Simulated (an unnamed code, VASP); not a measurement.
**P (blue phosphorene 4 layers, AA') in two plane-wave programs**

One calculation is typed for both programs; each brings its own data sets. How far apart do they land? The cell is taken from a series of runs on this material, whose earlier steps may have relaxed, scaled, displaced or heated it; both programs get it as it stands.

Calculated with the unnamed code; plane waves, with VASP 6.6.1 beside it; PBE with D3(BJ).

**1. Set-up**

The cell holds 8 atoms: 8 P. Cell: a = 3.248 Å, b = 3.248 Å, c = 34.713 Å, α = 90.0°, β = 90.0°, γ = 120.0°. Vacuum lies along c.

**2. The unnamed code: single point, PBE with D3(BJ)**

The unnamed code runs on its default PAW (the set named soft_2) files.

With cell and atoms fixed, the geometry can't cause a difference; cores, projectors, grids and the points listed under the comparison can.

input.yaml

```yaml
crystal:
  lattice:
    - [3.2482921706, 0.0, 0.0]
    - [-1.6241460853, 2.8131035387, 0.0]
    - [0.0, 0.0, 34.7126270688]
  atoms:
    - { symbol: P, position: [0.6666666667, 0.3333333333, 0.2592716472] }
    - { symbol: P, position: [0.3333333333, 0.6666666667, 0.295188052] }
    - { symbol: P, position: [0.3333333333, 0.6666666667, 0.4078596345] }
    - { symbol: P, position: [0.6666666667, 0.3333333333, 0.4437703939] }
    - { symbol: P, position: [0.6666666667, 0.3333333333, 0.5562296061] }
    - { symbol: P, position: [0.3333333333, 0.6666666667, 0.5921403655] }
    - { symbol: P, position: [0.3333333333, 0.6666666667, 0.704811948] }
    - { symbol: P, position: [0.6666666667, 0.3333333333, 0.7407283528] }
kpoints:
  mp_grid: { grid: [18, 18, 1] }
  band_path:
    path: [[0, 0, 0], [0.5, 0, 0], [0.33333333, 0.33333333, 0], [0, 0, 0]]
    npoints: 16
hamiltonian:
  xc: pbe
  dispersion: d3bj
scf:
  occupations: { method: fermi_dirac, width: 0.02585 }
  convergence: { dr2_threshold: 1.0e-10 }
efield:
  axis: 3
  dipole_correction: true
  ramp_position: 0.97
  ramp_width: 0.06
  amplitude: 0
output:
  dos: { projected: true, e_range: [-6, 5] }
  write_potential: true
  write_density: true
  volumetric_format: npy
  elf: true
```

Started as:

```sh
$ dft run input.yaml --threads 2 --pin off --max-ram 3072MiB --backend cpu --events-out ev --progress --plain --runs-dir out
```

Numbers of over 12 decimals in the logs are rounded to 6 here.

The log of the run:

```text
Engine: dft, aarch64-unknown-linux-gnu
Pseudopotentials: kind: paw
Pseudopotential: P, paw, valence charge 5, recommended cutoff 420 eV (normal), P.paw
Functional definition: PBE
  parameter kappa = 0.804
  parameter beta = 0.066725
  exchange = pbe_x(kappa = kappa, mu = beta*pi^2/3)
  correlation = pbe_c(beta = beta)
Crystal: 8 atoms, lattice volume = 317.196 Å³
Basis set: ecut = 420 eV, 6297 PW (Γ)
Bands: 28, of which v1, the nominal top of the filled ones, is band 20 counted from 1 (19 counted from 0)
Symmetry: 6 space group operations
k-points: 37 of 324 (time reversal used)
Non-local potential: P, projectors of the file, l = 0: 2, l = 1: 2, l = 2: 2
PAW form: soft (Blöchl's): semilocal exchange-correlation on the pseudo side does not see the compensation charge
PAW one-centre angular grid: P, 110 points (default); XC on 64 Gauss nodes
Initial density: superposition of atomic densities (neutral atoms: chi_scale 0, normalization atom), corrected by the library's trained network
Initial wavefunctions: pseudopotential atomic-orbital guess
Functional: x = pbe(κ = 0.804, μ = 0.219515), c = pbe(β = 0.066725)
SCF iter   1: F=—  HF=-6047.322866 eV  |F-HF|=—  |Δ(HF+E_count)|=         —  Δρ=1.82e-3  dr2=2.10e-2  ethr=1.77e-3  p=-0.000 e·Å  D=-1.80e-15 V/Å  ΔV_dip=0.00 eV  dr2_dipole=1.56e-7  V_vac-E_F(+/−)=4.87/4.87 eV  ⟨swp⟩=9.9  Hψ=7280  notcnv=0
efield: sawtooth ramp at fractional position 0.9700 (set: `efield.ramp_position`, or a place that a band, a saddle search or an elastic batch's reference lends), width 0.0600; the density the first Hamiltonian is built on has a dipole p = -0.000 e·Å; the dipole correction subtracts the counter field D = -1.80e-15 V/Å, which shifts the + side's vacuum level by +0.00 eV against the − side's; the planar-averaged density in the ramp window peaks in size at 1.8e-6 e/Å³
preconditioner: auto → Resta (q_TF=auto, 1.932 Å⁻¹)  ε∞=3.2  [insulator: Δε(μ)=1.143 eV  Ē_g=8.823 eV  σ=0.026 eV  W_gap=1.00  n_scr=20 (ndim 8)  ℏωp=13.2 eV  f_vac=0.405  D(μ)=0.00/eV (n_scr^D=0)  ε∞_Penn≈3.2  vacuum switching on, ρ_ref=5.6e-3 e/Å³]
SCF iter   2: F=—  HF=-6047.320912 eV  |F-HF|=—  |Δ(HF+E_count)|=   1.95e-3  Δρ=1.08e-3  dr2=5.26e-3  ethr=5.26e-5  p=-0.000 e·Å  D=-6.82e-5 V/Å  ΔV_dip=0.00 eV  dr2_dipole=1.15e-7  V_vac-E_F(+/−)=4.99/4.99 eV  ⟨swp⟩=3.4  Hψ=2336  notcnv=0  defer=119
SCF iter   3: F=—  HF=-6047.320715 eV  |F-HF|=—  |Δ(HF+E_count)|=   1.97e-4  Δρ=4.84e-4  dr2=1.91e-3  ethr=1.32e-5  p=-0.000 e·Å  D=-4.79e-6 V/Å  ΔV_dip=0.00 eV  dr2_dipole=1.30e-8  V_vac-E_F(+/−)=4.97/4.97 eV  ⟨swp⟩=2.3  Hψ=1479  notcnv=0  defer=119
SCF iter   4: F=—  HF=-6047.320886 eV  |F-HF|=—  |Δ(HF+E_count)|=   1.71e-4  Δρ=1.18e-4  dr2=6.49e-5  ethr=4.79e-6  p=-0.000 e·Å  D=-2.79e-6 V/Å  ΔV_dip=0.00 eV  dr2_dipole=3.49e-9  V_vac-E_F(+/−)=5.02/5.02 eV  ⟨swp⟩=2.4  Hψ=1567  notcnv=0  defer=119
SCF iter   5: F=—  HF=-6047.320915 eV  |F-HF|=—  |Δ(HF+E_count)|=   2.92e-5  Δρ=4.63e-5  dr2=2.69e-5  ethr=1.62e-7  p=0.000 e·Å  D=1.36e-5 V/Å  ΔV_dip=-0.00 eV  dr2_dipole=3.44e-8  V_vac-E_F(+/−)=5.02/5.02 eV  ⟨swp⟩=3.1  Hψ=1965  notcnv=0  defer=119
SCF iter   6: F=—  HF=-6047.320920 eV  |F-HF|=—  |Δ(HF+E_count)|=   4.83e-6  Δρ=2.51e-5  dr2=1.06e-5  ethr=6.73e-8  p=-0.000 e·Å  D=-2.32e-5 V/Å  ΔV_dip=0.00 eV  dr2_dipole=3.51e-8  V_vac-E_F(+/−)=5.03/5.03 eV  ⟨swp⟩=2.0  Hψ=1316  notcnv=0  defer=119
SCF iter   7: F=—  HF=-6047.320917 eV  |F-HF|=—  |Δ(HF+E_count)|=   2.78e-6  Δρ=9.87e-6  dr2=3.79e-7  ethr=2.66e-8  p=-0.000 e·Å  D=-1.54e-6 V/Å  ΔV_dip=0.00 eV  dr2_dipole=1.53e-11  V_vac-E_F(+/−)=5.03/5.03 eV  ⟨swp⟩=2.0  Hψ=1276  notcnv=0  defer=119
SCF iter   8: F=—  HF=-6047.320890 eV  |F-HF|=—  |Δ(HF+E_count)|=   2.66e-5  Δρ=2.10e-6  dr2=3.81e-8  ethr=9.48e-10  p=-0.000 e·Å  D=-1.70e-6 V/Å  ΔV_dip=0.00 eV  dr2_dipole=2.75e-10  V_vac-E_F(+/−)=5.03/5.03 eV  ⟨swp⟩=2.9  Hψ=1972  notcnv=0  defer=119
SCF iter   9: F=—  HF=-6047.320890 eV  |F-HF|=—  |Δ(HF+E_count)|=   5.97e-9  Δρ=6.89e-7  dr2=4.64e-9  ethr=9.54e-11  p=0.000 e·Å  D=1.73e-6 V/Å  ΔV_dip=-0.00 eV  dr2_dipole=2.12e-10  V_vac-E_F(+/−)=5.03/5.03 eV  ⟨swp⟩=2.6  Hψ=1537  notcnv=0  defer=119
SCF iter  10: F=—  HF=-6047.320890 eV  |F-HF|=—  |Δ(HF+E_count)|=  4.02e-10  Δρ=3.44e-7  dr2=1.90e-9  ethr=1.16e-11  p=-0.000 e·Å  D=-2.98e-6 V/Å  ΔV_dip=0.00 eV  dr2_dipole=7.95e-10  V_vac-E_F(+/−)=5.03/5.03 eV  ⟨swp⟩=2.4  Hψ=1618  notcnv=0  defer=119
SCF iter  11: F=-6047.320890 eV  HF=-6047.320890 eV  |F-HF|=1.09e-11  |Δ(HF+E_count)|=  3.27e-10  Δρ=8.15e-8  dr2=3.28e-11  ethr=1.00e-12  p=0.000 e·Å  D=1.31e-7 V/Å  ΔV_dip=-0.00 eV  dr2_dipole=1.18e-12  V_vac-E_F(+/−)=5.03/5.03 eV  ⟨swp⟩=9.0  Hψ=5247  notcnv=0
SCF 1 converged in 11 iterations: F = -6047.320890 eV  dr2 = 3.28e-11
  greatest PAW one-centre occupation: 0.819 electrons in one spin orbital (limit 2), on the P atom at site 4 (counted from 0), in its partial waves of l = 0
NSCF: frozen V_eff on 49 k-points
efield: sawtooth ramp at fractional position 0.9700 (kept from the solve that this one continues, or follows in the run), width 0.0600; the density the first Hamiltonian is built on has a dipole p = 0.000 e·Å; the dipole correction subtracts the counter field D = 1.31e-7 V/Å, which shifts the + side's vacuum level by -0.00 eV against the − side's; the planar-averaged density in the ramp window peaks in size at 4.1e-8 e/Å³
WARN: The output density's exchange-correlation potential varies sharply where the density is thin. Do not read a vacuum level from v_tot or v_xc, or from such a field of the output density. On a cell that repeats whose density bears no net charge and no dipole along the vacuum's axis use v_es (v_loc + v_h of the components); under efield.dipole_correction with no amplitude use v_es + v_field, which holds any externa [...]
SCF converged after 11 iterations
Free energy (F): -6047.320890 eV
Harris-Foulkes:  -6047.320890 eV  (|F-HF|=1.09e-11)
Internal energy: -6047.320890 eV  (E = F + TS)
E sigma→0 (E₀):  -6047.320890 eV
Fermi energy:    0.950128 eV
Dipole field:    D = -0.000001 V/Å  (p = -0.000002 e·Å, saw-weighted, corrected)
Work function:   Φ+ = 5.0303 eV   Φ− = 5.0303 eV
Levels:          The Fermi level and band energies are counted from a zero that moves with the ramp; work functions are not
--- Per-component energies (eV) ---
  E_band       = -217.438555
  E_kinetic    = 557.918587
  E_local      = -17055.705002  (includes V_loc(G=0)·N_el)
  E_nonlocal   = 272.307757
  E_hartree    = 8275.064454
  E_xc         = -488.745984
  E_vxc        = -481.716364  (∫ρ·V_xc dr)
  E_paw        = -4554.793000  (= ΣΔE_a)
  E_vpaw       = -60.372735  (= ΣTr[D̂ρ^β])
  E_aug_tail   = 0.000026  (compensation charges beyond the density's cutoff)
  E_efield     = 0.000000  (sawtooth field / dipole correction)
  E_vefield    = 0.000000  (∫n·V_field dr)
  E_ewald      = 6948.770261
  E_disp       = -2.137989  (pairwise vdW)
  E_smearing   = -0.000000  (= −TS)
  E_closure    = -0.000000  (closes the sum)
  Σ components = -6047.320890   (vs F -6047.320890, Δ=0.00e0)
--- Band table (eV; the first three rows and the last of 37) ---
  k-point 0: bands = [... 16 lower, -0.2096, -0.2081, -0.2081, 0.1392, 3.7820, 3.7820, 3.8000, 3.8027, ... 4 higher]
  k-point 1: bands = [... 16 lower, -0.3422, -0.3314, -0.3298, 0.1638, 3.6353, 3.6612, 3.6863, 3.7008, ... 4 higher]
  k-point 2: bands = [... 16 lower, -0.6378, -0.6361, -0.2790, 0.2266, 3.2486, 3.2820, 3.3169, 3.3417, ... 4 higher]
  k-point 36: bands = [... 16 lower, -1.9392, -1.7424, -1.7217, -1.7028, 1.6397, 1.7934, 1.9813, 2.1344, ... 4 higher]
```

It took 57 s on 2 threads of Arm Neoverse N1, shared host; peak memory 0.68 GiB.

Reading the cycles: dr2 is the Hartree energy of the density residual (eV), the measure of convergence; HF is the Harris–Foulkes estimate of the energy, which meets the free energy F at convergence.

**3. VASP: single point, PBE with D3(BJ)**

The same cell, functional, mesh and smearing now go to VASP, with its own data sets.

Lines of VASP's logs that name or quote its potential files are left out.

INCAR

```
SYSTEM = P
PREC = Accurate
ENCUT = 400
EDIFF = 1E-06
NELM = 120
ISMEAR = -1
SIGMA = 0.02585
LREAL = .FALSE.
ALGO = Normal
GGA = PE
IVDW = 12
NBANDS = 28
LORBIT = 11
LWAVE = .FALSE.
LCHARG = .FALSE.
ISIF = 2
LDIPOL = .TRUE.
IDIPOL = 3
DIPOL = 0.5 0.5 0.5
LVHAR = .TRUE.
LASPH = .TRUE.
GGA_COMPAT = .FALSE.
EFERMI = MIDGAP
NELMDL = -8
KPAR = 2
```

POSCAR

```
P
1.0
    3.2482921706      0.0000000000      0.0000000000
   -1.6241460853      2.8131035387      0.0000000000
    0.0000000000      0.0000000000     34.7126270688
P
8
Direct
    0.6666666667      0.3333333333      0.2592716472
    0.3333333334      0.6666666666      0.2951880520
    0.3333333334      0.6666666666      0.4078596345
    0.6666666667      0.3333333333      0.4437703939
    0.6666666667      0.3333333333      0.5562296061
    0.3333333334      0.6666666666      0.5921403655
    0.3333333334      0.6666666666      0.7048119480
    0.6666666667      0.3333333333      0.7407283528
```

KPOINTS

```
Automatic mesh
0
Gamma
18 18 1
0 0 0
```

PAW data sets: P (PBE family, release 64).

Started as:

```sh
$ mpirun -np 2 vasp_std
```

The log of the run:

```text
[banner, memory and clock lines left out]
running    2 mpi-ranks, on    1 nodes
 distrk:  each k-point on    1 cores,    2 groups
 distr:  one band on    1 cores,    1 groups

 POSCAR found type information on POSCAR P
 POSCAR found :  1 types and       8 ions
 LDA part: xc-table for (Slater+PW92), standard interpolation
 POSCAR, INCAR and KPOINTS ok, starting setup
 FFT: planning ... GRIDC
 FFT: planning ... GRID_SOFT
 FFT: planning ... GRID
 WAVECAR not read
 entering main loop
       N       E                     dE             d eps       ncg     rms          rms(c)
DAV:   1     0.211284003291E+03    0.21128E+03   -0.12802E+04  2072   0.903E+02
DAV:   2    -0.213365593401E+02   -0.23262E+03   -0.22617E+03  2924   0.186E+02
DAV:   3    -0.426091740728E+02   -0.21273E+02   -0.21062E+02  2536   0.611E+01
DAV:   4    -0.432152532362E+02   -0.60608E+00   -0.60395E+00  3044   0.118E+01
DAV:   5    -0.432318938539E+02   -0.16641E-01   -0.16629E-01  3052   0.182E+00
DAV:   6    -0.432324561505E+02   -0.56230E-03   -0.56219E-03  3148   0.305E-01
DAV:   7    -0.432324683634E+02   -0.12213E-04   -0.12212E-04  3064   0.395E-02
DAV:   8    -0.432324687357E+02   -0.37233E-06   -0.37235E-06  2468   0.637E-03    0.143E+01
DAV:   9    -0.429365753369E+02    0.29589E+00   -0.19520E-01  2368   0.184E+00    0.842E+00
DAV:  10    -0.428182276797E+02    0.11835E+00   -0.37352E-01  2484   0.257E+00    0.466E-01
DAV:  11    -0.428208731840E+02   -0.26455E-02   -0.39498E-02  2348   0.914E-01    0.268E-01
DAV:  12    -0.428210833146E+02   -0.21013E-03   -0.13420E-03  3084   0.172E-01    0.194E-01
DAV:  13    -0.428212565640E+02   -0.17325E-03   -0.96238E-04  2392   0.139E-01    0.143E-01
DAV:  14    -0.428213230435E+02   -0.66479E-04   -0.20535E-04  2476   0.714E-02    0.418E-02
[...]
DAV:  18    -0.428214181830E+02   -0.80662E-05   -0.27821E-06  2028   0.874E-03    0.692E-03
DAV:  19    -0.428214332852E+02   -0.15102E-04   -0.11640E-06  1632   0.476E-03    0.378E-03
DAV:  20    -0.428214586380E+02   -0.25353E-04   -0.36004E-06  1848   0.638E-03    0.249E-03
DAV:  21    -0.428214641094E+02   -0.54714E-05   -0.56218E-07  1696   0.278E-03    0.125E-03
DAV:  22    -0.428214672404E+02   -0.31310E-05   -0.21339E-07  1504   0.160E-03    0.309E-04
DAV:  23    -0.428214683545E+02   -0.11141E-05   -0.26266E-08  1248   0.736E-04    0.102E-03
DAV:  24    -0.428214702183E+02   -0.18638E-05   -0.52214E-08  1412   0.626E-04    0.149E-04
DAV:  25    -0.428214705362E+02   -0.31796E-06   -0.68838E-09  1204   0.367E-04
   1 F= -.44959181E+02 E0= -.44959181E+02  d E =-.115944E-10
```

OUTCAR, selected parts (step 3):

```text
ion  position               nearest neighbor table
   1  0.667  0.333  0.259-   2 2.25   2 2.25   2 2.25
   2  0.333  0.667  0.295-   1 2.25   1 2.25   1 2.25
   3  0.333  0.667  0.408-   4 2.25   4 2.25   4 2.25
   4  0.667  0.333  0.444-   3 2.25   3 2.25   3 2.25
   5  0.667  0.333  0.556-   6 2.25   6 2.25   6 2.25
   6  0.333  0.667  0.592-   5 2.25   5 2.25   5 2.25
   7  0.333  0.667  0.705-   8 2.25   8 2.25   8 2.25
   8  0.667  0.333  0.741-   7 2.25   7 2.25   7 2.25

  LATTYP: Found a hexagonal cell.
 ALAT       =     3.2482921706
 C/A-ratio  =    10.6864238947

 Subroutine GETGRP returns: Found 12 space group operations
 (whereof 12 operations were pure point group operations)

The static configuration has the point symmetry D_3h.

 Found     37 irreducible k-points:

   k-points           NKPTS =     37   k-points in BZ     NKDIM =     37   number of bands    NBANDS=     28

   dimension x,y,z NGX =    24 NGY =   24 NGZ =  240
   dimension x,y,z NGXF=    48 NGYF=   48 NGZF=  480

   ENCUT  =  400.0 eV  29.40 Ry    5.42 a.u.   5.30  5.30 56.61*2*pi/ulx,y,z

   NELECT =      40.0000    total number of electrons

 k-points in reciprocal lattice and weights: Automatic mesh
   0.00000000  0.00000000  0.00000000       0.003
   0.05555556 -0.00000000  0.00000000       0.019
   0.11111111 -0.00000000  0.00000000       0.019
   0.16666667 -0.00000000  0.00000000       0.019
   0.22222222 -0.00000000  0.00000000       0.019
   0.27777778 -0.00000000  0.00000000       0.019
   0.33333333 -0.00000000  0.00000000       0.019
   0.38888889 -0.00000000  0.00000000       0.019
   0.44444444 -0.00000000  0.00000000       0.019
[...]
0.33333333  0.27777778  0.00000000       0.037
   0.33333333  0.33333333  0.00000000       0.006

 dipolmoment           0.000000      0.000000     -0.000000 electrons x Angstroem

 average (electrostatic) potential at core
       1 -88.7391       2 -88.7348       3 -88.7432       4 -88.7432       5 -88.7432
       6 -88.7432       7 -88.7348       8 -88.7391

 E-fermi :   0.4397

 k-point     1 :       0.0000    0.0000    0.0000
  band No.  band energies     occupation
    ...
     16      -0.6848      2.00000
     17      -0.6848      2.00000
     18      -0.6833      2.00000
     19      -0.6833      2.00000
     20      -0.3712      2.00000
     21       3.3053      0.00000
     22       3.3140      0.00000
     23       3.3264      0.00000
     24       3.3425      0.00000
     25       3.3503      0.00000
    ...

 k-point     2 :       0.0556   -0.0000    0.0000
  band No.  band energies     occupation
    ...
     16      -0.8271      2.00000
     17      -0.8177      2.00000
     18      -0.8068      2.00000
     19      -0.8052      2.00000
     20      -0.3470      2.00000
     21       3.1610      0.00000
     22       3.1870      0.00000
     23       3.2124      0.00000
     24       3.2272      0.00000
     25       3.4566      0.00000
    ...

 k-point     3 :       0.1111   -0.0000    0.0000
  band No.  band energies     occupation
    ...
     16      -1.1248      2.00000
     17      -1.1137      2.00000
     18      -1.1120      2.00000
     19      -0.7893      2.00000
     20      -0.2851      2.00000
     21       2.7735      0.00000
     22       2.8074      0.00000
     23       2.8432      0.00000
     24       2.8689      0.00000
     25       3.8325      0.00000
    ...

 Edisp (eV)   -2.13771

  Total      -0.31230    -0.31230    -0.45658     0.00000     0.00000     0.00000
  in kB      -1.57745    -1.57745    -2.30619     0.00000     0.00000     0.00000
  external pressure =       -1.82 kB  Pullay stress =        0.00 kB

  energy-cutoff  :      400.00
  volume of cell :      317.20
      direct lattice vectors                 reciprocal lattice vectors
     3.248292171  0.000000000  0.000000000     0.307854081  0.177739636  0.000000000
    -1.624146085  2.813103539  0.000000000     0.000000000  0.355479273  0.000000000
     0.000000000  0.000000000 34.712627069     0.000000000  0.000000000  0.028807961

 POSITION                                       TOTAL-FORCE (eV/Angst)
 -----------------------------------------------------------------------------------
      1.62415      0.93770      9.00000        -0.000000      0.000000      0.088282
      0.00000      1.87540     10.24675         0.000000      0.000000     -0.088774
      0.00000      1.87540     14.15788        -0.000000      0.000000      0.088230
      1.62415      0.93770     15.40444        -0.000000      0.000000     -0.087958
      1.62415      0.93770     19.30819        -0.000000     -0.000000      0.087958
      0.00000      1.87540     20.55475        -0.000000     -0.000000     -0.088230
      0.00000      1.87540     24.46587         0.000000     -0.000000      0.088774
      1.62415      0.93770     25.71263        -0.000000      0.000000     -0.088282
 -----------------------------------------------------------------------------------
    total drift:                               -0.000000      0.000000      0.000000

  FREE ENERGIE OF THE ION-ELECTRON SYSTEM (eV)
  ---------------------------------------------------
  free  energy   TOTEN  =       -44.9591806375 eV

  energy  without entropy=      -44.9591806375  energy(sigma->0) =      -44.95918064

 vacuum level on the upper side and lower side of the slab         5.466         5.466

 total charge
# of ion       s       p       d       tot
------------------------------------------
    1        1.096   1.361   0.000   2.457
    2        1.097   1.362   0.000   2.459
    3        1.097   1.362   0.000   2.459
    4        1.097   1.362   0.000   2.459
    5        1.097   1.362   0.000   2.459
    6        1.097   1.362   0.000   2.459
    7        1.097   1.362   0.000   2.459
    8        1.096   1.361   0.000   2.457
--------------------------------------------------
tot          8.773  10.896   0.000  19.670

[... 3 further parts left out ...]
```

**4. Side by side**

Known differences besides the potentials themselves: the cutoff is 420 eV in the unnamed code and 400 eV in VASP. Total energies have different zeros and are not compared.

The two programs side by side:

| quantity | unnamed code | VASP | difference |
| --- | --- | --- | --- |
| gap on the k mesh (eV) | 1.167 | 1.208 | -0.041 |

A gap on the mesh is an upper bound, since the band edges may lie between its points. Where the cell holds vacuum, a pressure given here is an average over it and none of the material.

**5. Summary of results**

```json
{
 "difference in gap on the k mesh (single point, PBE with D3(BJ))": "-0.041 eV"
}
```

What this shows: The difference in gap on the k mesh is -0.041 eV (single point, PBE with D3(BJ)), within the 0.08 eV picked in this series as the mark of a large difference. Such differences can come from data sets, numerical settings and the points named under the comparisons, not from the functional's error against experiment.

[Lines on the potential files, build, host, timing and source positions are cut from VASP's logs without a mark.]

[Logs are printed without paths, hosts, clocks, repeated set-up lines and the standing remarks that a program may print on its own settings, such as how far it seeks lower states.]

[Hosts, paths, dates, database ids (printed as entryN), source tags and the programs' standing remarks are cut or masked in the printed files.]

[VASP runs that did not converge can be left out without a line of their own.]
